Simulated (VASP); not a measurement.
# Sn$_{3}$Sb (space group Pm-3m): computed properties

Method: PBEsol GGA, VASP's PBE PAW potentials (set 64) (plane waves; VASP 6.6.1).

| Item | Value |
|---|---|
| space group | Pm-3m (221) |
| cell | a = 4.742 Å, b = 4.742 Å, c = 4.742 Å, α = 90.00°, β = 90.00°, γ = 90.00° |
| volume per atom | 26.65 Å^3/atom |
| band gap (over mesh and band path) | none (metal, semimetal or under 0.01 eV) |
| band gap with spin-orbit coupling | none (metallic) |
| density | 7.44 g/cm³ |
| optical Γ-point spectrum | 71i (×3), 31i (×3), 61 (×3) cm⁻¹ |
| C11 | 30.1 GPa |
| C12 | 67.2 GPa |
| C44 | -22.2 GPa |

Sn$_{3}$Sb has the cubic space group Pm-3m (No. 221), the Cu3Au type structure, Pearson symbol cP4. Cell: a = 4.742 Å, b = 4.742 Å, c = 4.742 Å, α = 90.00°, β = 90.00°, γ = 90.00°. Sn on 3c has 8 Sn at 3.353 Å and 4 Sb at 3.353 Å (cuboctahedral). Sb on 1a is coordinated by 12 Sn at 3.353 Å (cuboctahedral). (Neighbours: up to the widest gap in distance over summed covalent radii, below 1.35, at either atom; cation-cation and far metal-metal contacts left out.)

Finite-difference elastic constants of metals are sensitive to mesh and smearing; shear constants can be off by tens of GPa. Unless said otherwise, spin-orbit coupling is left out, though it shifts the bands of the heavy elements here.

The structure comes from a computed database's Sn3Sb entry (Pm-3m); how it stands against other phases isn't given here. It was relaxed first. Symmetry was kept, so distortions that lower it aren't found. The imaginary Γ-point modes show that this cell is a saddle point, not a stable structure, and the computed elastic constants (C11 below C12, C44 negative) also fail the conditions for mechanical stability. Take it as a hypothetical phase. The electron count is odd and the run is not spin-polarised, which forces a metal.
